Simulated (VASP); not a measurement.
# Li2Re (P6/mmm) in VASP: a series of runs, part 2 of 2

VASP 6.6.1. Earlier steps stand in the parts before.

## Step 3: Relaxation of cell and atoms, PBE

This run uses another cell than the first one, of 19.97 Å³/atom.

Contents of INCAR:

```
PREC = Accurate
ENCUT = 600
EDIFF = 1E-6
ISMEAR = -1
SIGMA = 0.05
LREAL = F
LASPH = T
NELM = 60
ALGO = Normal
ISIF = 3
LWAVE = F
LCHARG = F
GGA = PE
IBRION = 2
NSW = 90
EDIFFG = -0.015
```

Contents of KPOINTS:

```
regular mesh
0
Gamma
  8 8 4
```

Contents of POSCAR:

```
Li2Re
1.0
    4.1310000000      0.0000000000      0.0000000000
   -2.0655000000      3.5775509430      0.0000000000
    0.0000000000      0.0000000000      8.1060000000
Re Li
2 4
Direct
    0.0000000000      0.0000000000      0.7358000000
    0.0000000000      0.0000000000      0.2642000000
    0.6666666670      0.3333333330      0.8454000000
    0.3333333330      0.6666666670      0.8454000000
    0.3333333330      0.6666666670      0.1546000000
    0.6666666670      0.3333333330      0.1546000000
```

Potentials or basis: VASP PAW PBE potentials, release 64 (Re, Li_sv).

On the command line:

```console
cat potpaw_PBE.64/Re/POTCAR potpaw_PBE.64/Li_sv/POTCAR > POTCAR
mpirun -np 1 vasp_std > vasp.out
```

OUTCAR:

```text
PREC = Accurate
   ENCUT = 600
   EDIFF = 1E-6
   ISMEAR = -1
   LREAL = F
   LASPH = T
   NELM = 60
   ISIF = 3
   GGA = PE
   IBRION = 2
   NSW = 90
   EDIFFG = -0.015

 ion  position               nearest neighbor table
   1  0.000  0.000  0.736-   3 2.55   4 2.55   4 2.55   3 2.55   3 2.55   4 2.55
   2  0.000  0.000  0.264-   5 2.55   6 2.55   5 2.55   6 2.55   6 2.55   5 2.55
   3  0.667  0.333  0.845-   4 2.39   4 2.39   4 2.39   6 2.51   1 2.55   1 2.55   1 2.55
   4  0.333  0.667  0.845-   3 2.39   3 2.39   3 2.39   5 2.51   1 2.55   1 2.55   1 2.55
   5  0.333  0.667  0.155-   6 2.39   6 2.39   6 2.39   4 2.51   2 2.55   2 2.55   2 2.55
   6  0.667  0.333  0.155-   5 2.39   5 2.39   5 2.39   3 2.51   2 2.55   2 2.55   2 2.55

  LATTYP: Found a hexagonal cell.
 ALAT       =     4.1310000000
 C/A-ratio  =     1.9622367466

  Lattice vectors:

 A1 = (   4.1310000000,   0.0000000000,   0.0000000000)
 A2 = (  -2.0655000000,   3.5775509430,   0.0000000000)
 A3 = (   0.0000000000,   0.0000000000,   8.1060000000)

Analysis of symmetry for initial positions (statically):
=====================================================================
 Subroutine PRICEL returns:
 Original cell was already a primitive cell.

 Routine SETGRP: Setting up the symmetry group for a
 hexagonal supercell.

 Subroutine GETGRP returns: Found 24 space group operations
 (whereof 24 operations were pure point group operations)
 out of a pool of 24 trial point group operations.

The static configuration has the point symmetry D_6h.

[... 283 lines left out ...]
  free  energy   TOTEN  =       -22.4833102327 eV

  energy  without entropy=      -22.4228287046  energy(sigma->0) =      -22.45306947

 E-fermi :   2.3580     XC(G=0):  -9.2172

 val. band max:        2.3543617637   @ k =   0.2500   0.2500   0.0000
 cond. band min:       2.3657138154   @ k =   0.1250  -0.0000   0.0000
 fundamental gap:      0.0113520518
 Fermi energy:         2.3579567484

 k-point     1 :       0.0000    0.0000    0.0000
  band No.  band energies     occupation
      1     -44.0931      2.00000
      2     -44.0508      2.00000
      3     -43.7516      2.00000
      4     -43.7189      2.00000
      5      -3.1608      2.00000
      6      -1.4048      2.00000
[... 459 lines left out ...]
      6      -0.8488      2.00000
[... 9 lines left out ...]
     16       3.0825      0.00000
     17       3.1906      0.00000

 [... further k-points ...]

[... ionic steps 4 to 29 ...]

--------------------------------------- Ionic step       30  -------------------------------------------

 number of electron      26.0000026 magnetization

------------------------ aborting loop because EDIFF is reached ----------------------------------------
[... 75 lines left out ...]
--------------------------------------- Ionic step       32  -------------------------------------------

 number of electron      26.0000026 magnetization

 Free energy of the ion-electron system (eV)
  ---------------------------------------------------
  ext. energy  EPLUGINS =         0.00000000
  ---------------------------------------------------
  free energy    TOTEN  =       -28.11172524 eV

  energy without entropy =      -28.06601755  energy(sigma->0) =      -28.08887139

 E-fermi :   2.7145     XC(G=0):  -9.6747

 val. band max:        2.7112107342   @ k =   0.2500   0.1250   0.2500
 cond. band min:       2.7153488605   @ k =   0.1250   0.1250   0.2500
 fundamental gap:      0.0041381263
 Fermi energy:         2.7144661180

 k-point     1 :       0.0000    0.0000    0.0000
  band No.  band energies     occupation
      1     -42.9322      2.00000
      2     -42.9005      2.00000
      3     -42.8539      2.00000
      4     -42.8268      2.00000
      5      -3.1962      2.00000
      6      -1.1276      2.00000
[... 504 lines left out ...]
  FREE ENERGIE OF THE ION-ELECTRON SYSTEM (eV)
  ---------------------------------------------------
  free  energy   TOTEN  =       -28.1117252392 eV

  energy  without entropy=      -28.0660175498  energy(sigma->0) =      -28.08887139

 reached required accuracy - stopping structural energy minimisation
```

OSZICAR:

```text
N       E                     dE             d eps       ncg     rms          rms(c)
DAV:   1     0.126339473473E+03    0.12634E+03   -0.12720E+04  1726   0.178E+03
DAV:   2     0.388732078109E+01   -0.12245E+03   -0.12014E+03  1753   0.593E+02
DAV:   3    -0.156171125175E+02   -0.19504E+02   -0.18869E+02  2015   0.137E+02
DAV:   4    -0.222353707506E+02   -0.66183E+01   -0.64959E+01  2007   0.640E+01
[... 333 lines left out ...]
       N       E                     dE             d eps       ncg     rms          rms(c)
DAV:   1    -0.281117288515E+02   -0.34570E-04   -0.11154E-02  1543   0.121E+00    0.275E-02
DAV:   2    -0.281117262271E+02    0.26244E-05   -0.18762E-04  1871   0.214E-01    0.278E-02
DAV:   3    -0.281117256208E+02    0.60625E-06   -0.10065E-05  1699   0.323E-02    0.114E-02
DAV:   4    -0.281117252392E+02    0.38161E-06   -0.17602E-06   869   0.167E-02
  32 F= -.28111725E+02 E0= -.28088871E+02  d E =-.309319E-04
```

Run time: 36 min. Hardware: 1 thread of Intel Xeon Platinum 8488C (Sapphire Rapids), shared host; peak memory 0.37 GiB.

Results:

* Free energy: -28.1117 eV
* Relaxed volume: 15.67 Å³/atom
* Relaxed cell: a = 4.773 Å, b = 4.773 Å, c = 4.764 Å, α = 90.00°, β = 90.00°, γ = 120.00°
* Space group after relaxing (to 0.1 Å): P6/mmm (No. 191)
* Pressure after relaxing: 0.0 GPa
* Largest force after relaxing: 0.004 eV/Å
* Band gap on the k mesh: zero (bands 13 and 14 overlap by 1.34 eV)

Forces in eV/Å, atoms in the order of the input:
```
Re   0.000  0.000 -0.003
Re   0.000  0.000  0.003
Li   0.000  0.000 -0.004
Li   0.000  0.000 -0.004
Li   0.000  0.000  0.004
Li   0.000  0.000  0.004
```

Final structure:
```cif
data_structure
_symmetry_space_group_name_H-M 'P 1'
_symmetry_Int_Tables_number 1
_cell_length_a 4.7732
_cell_length_b 4.7732
_cell_length_c 4.7641
_cell_angle_alpha 90.000
_cell_angle_beta 90.000
_cell_angle_gamma 120.000
_cell_volume 94.00
loop_
_atom_site_label
_atom_site_type_symbol
_atom_site_fract_x
_atom_site_fract_y
_atom_site_fract_z
_atom_site_occupancy
Re1 Re 0.00000 0.00000 0.75003 1
Re2 Re 0.00000 0.00000 0.24997 1
Li1 Li 0.66667 0.33333 0.75013 1
Li2 Li 0.33333 0.66667 0.75013 1
Li3 Li 0.33333 0.66667 0.24987 1
Li4 Li 0.66667 0.33333 0.24987 1
```

Levels at points of the mesh, in eV from the Fermi level:
| k point | band 10 | band 11 | band 12 | band 13 | band 14 | band 15 |
| --- | --- | --- | --- | --- | --- | --- |
| (0.00, 0.00, 0.00) | -2.24 | -0.12 | 0.13 | 0.20 | 0.20 | 2.62 |
| (0.50, 0.00, 0.00) | -1.37 | -1.01 | 0.02 | 0.08 | 0.75 | 0.82 |
| (0.00, 0.00, 0.50) | -1.20 | -0.84 | -0.84 | -0.83 | -0.83 | -0.23 |
| (0.50, 0.00, 0.50) | -1.19 | -0.51 | -0.51 | -0.22 | -0.22 | -0.18 |

Caveat: the cutoff is under 1.25 times the usual one of these potentials, so pressure, stress and relaxed cells hold a basis-set (Pulay) error; the volume moved by over 15 % at a fixed basis, so the end points are rough; spin-orbit coupling is left out, which moves the levels of the heavy elements.
